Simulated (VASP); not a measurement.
```
CELL_PARAMETERS angstrom
      0.00000     3.02279     3.02279
      3.02279     0.00000     3.02279
      3.02279     3.02279     0.00000
ATOMIC_POSITIONS crystal
  Hg 0.00000 0.00000 0.00000
  S  0.25000 0.25000 0.25000
```

Method: MS2 meta-GGA, VASP's PBE PAW potentials (set 64) (plane waves; VASP). Run with 520 eV cut-off, 11×11×11 Γ-centred mesh, first-order Methfessel-Paxton smearing of 0.10 eV, potentials Hg S.

**Question.** Give the stress tensor in GPa (positive for a compressed cell).

**Answer.** 
```
-2.94   0.00   0.00
 0.00  -2.94   0.00
 0.00   0.00  -2.94
```
The pressure is its mean diagonal, -2.94 GPa.

The compound is HgS in the zinc blende structure, metacinnabar; cinnabar is the stable form. This cell is one point of a volume scan, at 1.06 of the reference volume.
